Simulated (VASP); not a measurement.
OSZICAR of a VASP run on HgS (zinc blende):

File OSZICAR:
```
       N       E                     dE             d eps       ncg     rms          rms(c)
DAV:   1     0.126519885998E+03    0.12652E+03   -0.90087E+03   520   0.127E+03
DAV:   2     0.492152319439E+01   -0.12160E+03   -0.11384E+03   580   0.290E+02
DAV:   3    -0.307466555562E+00   -0.52290E+01   -0.52044E+01   630   0.636E+01
DAV:   4    -0.349205133427E+00   -0.41739E-01   -0.41732E-01   570   0.587E+00
DAV:   5    -0.349869399776E+00   -0.66427E-03   -0.66426E-03   625   0.734E-01    0.102E+01
DAV:   6     0.286677697106E+00    0.63655E+00   -0.14054E+00   765   0.182E+01    0.765E+00
DAV:   7     0.283463840115E+00   -0.32139E-02   -0.26844E-01   530   0.420E+00    0.416E+00
DAV:   8     0.284351912245E+00    0.88807E-03   -0.26492E-02   560   0.244E+00    0.351E-01
DAV:   9     0.285177022959E+00    0.82511E-03   -0.38633E-03   595   0.106E+00    0.153E-01
DAV:  10     0.285106212593E+00   -0.70810E-04   -0.37732E-04   550   0.195E-01    0.574E-02
DAV:  11     0.285103308340E+00   -0.29043E-05   -0.29144E-05   665   0.771E-02    0.479E-02
DAV:  12     0.285096795325E+00   -0.65130E-05   -0.11973E-05   540   0.394E-02    0.111E-02
DAV:  13     0.285096938883E+00    0.14356E-06   -0.23597E-07   290   0.725E-03
   1 F= 0.28509694E+00 E0= 0.28520938E+00  d E =0.285097E+00
       N       E                     dE             d eps       ncg     rms          rms(c)
DAV:   1    -0.721407777550E+01   -0.74992E+01   -0.17286E+02   525   0.173E+02    0.393E+01
DAV:   2    -0.112206603351E+01    0.60920E+01   -0.14177E+01   545   0.531E+01    0.137E+01
DAV:   3    -0.229504861114E+00    0.89256E+00   -0.14705E+00   545   0.130E+01    0.131E+01
DAV:   4     0.340547286726E-01    0.26356E+00   -0.48175E-01   540   0.698E+00    0.432E+00
DAV:   5     0.466174914930E-01    0.12563E-01   -0.30047E-02   535   0.169E+00    0.298E-01
DAV:   6     0.464866921843E-01   -0.13080E-03   -0.11766E-03   615   0.293E-01    0.142E-01
DAV:   7     0.464748763695E-01   -0.11816E-04   -0.11901E-04   530   0.107E-01    0.416E-02
DAV:   8     0.464759835784E-01    0.11072E-05   -0.10296E-05   595   0.346E-02    0.186E-02
DAV:   9     0.464752843566E-01   -0.69922E-06   -0.58124E-07   368   0.868E-03
   2 F= 0.46475284E-01 E0= 0.46588143E-01  d E =-.238622E+00
       N       E                     dE             d eps       ncg     rms          rms(c)
DAV:   1    -0.543336818190E+00   -0.58981E+00   -0.11697E+01   535   0.408E+01    0.503E+00
DAV:   2    -0.196694807767E-01    0.52367E+00   -0.14003E+00   545   0.174E+01    0.153E+00
DAV:   3     0.213447471074E-01    0.41014E-01   -0.18093E-01   535   0.411E+00    0.146E+00
DAV:   4     0.239212981458E-01    0.25766E-02   -0.78552E-03   520   0.110E+00    0.252E-01
DAV:   5     0.243315641571E-01    0.41027E-03   -0.13178E-03   585   0.526E-01    0.154E-01
DAV:   6     0.243117012719E-01   -0.19863E-04   -0.21040E-04   520   0.160E-01    0.375E-02
DAV:   7     0.243077575492E-01   -0.39437E-05   -0.21136E-05   610   0.627E-02    0.165E-02
DAV:   8     0.243093111603E-01    0.15536E-05   -0.42452E-06   530   0.326E-02    0.215E-03
DAV:   9     0.243094636890E-01    0.15253E-06   -0.19020E-07   260   0.414E-03
   3 F= 0.24309464E-01 E0= 0.24421972E-01  d E =-.260787E+00
       N       E                     dE             d eps       ncg     rms          rms(c)
DAV:   1     0.225321666978E-01   -0.17771E-02   -0.37359E-02   535   0.238E+00    0.317E-01
DAV:   2     0.241067693653E-01    0.15746E-02   -0.38805E-03   545   0.882E-01    0.106E-01
DAV:   3     0.242685071478E-01    0.16174E-03   -0.54525E-04   540   0.245E-01    0.103E-01
DAV:   4     0.242875848014E-01    0.19078E-04   -0.25379E-05   520   0.583E-02    0.123E-02
DAV:   5     0.242907521251E-01    0.31673E-05   -0.95791E-06   540   0.442E-02    0.436E-03
DAV:   6     0.242908842963E-01    0.13217E-06   -0.80653E-07   260   0.123E-02
   4 F= 0.24290884E-01 E0= 0.24403401E-01  d E =-.260806E+00
       N       E                     dE             d eps       ncg     rms          rms(c)
DAV:   1     0.239569193693E-01   -0.33383E-03   -0.68010E-03   535   0.101E+00    0.135E-01
DAV:   2     0.242517186130E-01    0.29480E-03   -0.72061E-04   545   0.382E-01    0.444E-02
DAV:   3     0.242795467816E-01    0.27828E-04   -0.10116E-04   535   0.105E-01    0.431E-02
DAV:   4     0.242791984754E-01   -0.34831E-06   -0.47100E-06   520   0.255E-02
   5 F= 0.24279198E-01 E0= 0.24391712E-01  d E =-.116858E-04
```

### Question
Which electronic solver shows in the log?

### Answer
It is blocked Davidson (ALGO = Normal, or the opening steps of other solvers). The INCAR had ALGO = Normal.

### Question
Can the final energy be trusted as converged?

### Answer
The electronic and ionic loops converged, but the final energy should be recomputed in a fresh run on the relaxed cell. The run stopped with EDIFF = 1E-6, NELM = 100, NSW = 60 and EDIFFG = -0.01 after 5 ionic steps (vdW-DF2, plane waves, VASP's PBE PAW potentials (set 64)). Energy and stress use the plane-wave basis of the starting cell, and the cell grew from 50.1 to 59.5 Å³, so the effective cutoff at the end is below the 520 eV that was set.

The compound is HgS in the zinc blende structure, metacinnabar; cinnabar is the stable form. This run relaxes it. Symmetry was kept, so distortions that lower it aren't found.
